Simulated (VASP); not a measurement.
A 71-atom supercell of GaN (wurtzite) holds N vacancy in charge state +2. It is relaxed twice, with the total moment held at 1 and at 3 μB. Computed with PBE GGA, VASP's PBE PAW potentials (set 64) (plane waves; VASP). Numerical set-up: PREC = Normal, LREAL = Auto, ISYM = 0, NELECT = 281.0, EDIFF = 1E-5, 400 eV cut-off, 1×1×1 Γ-centred mesh, Gaussian smearing of 0.050 eV, potentials Ga N.

The cell is charged, with a uniform compensating background. The supercell is sampled at Γ alone, which is coarse: total energies, pressure and levels can be off, energies of defects by several tenths of an eV.

Q: Which spin state lies lower, and by how much?

A: The state with 1 μB lies lower, by 1.99 eV.

The cell is a supercell with a defect, built from GaN (wurtzite).
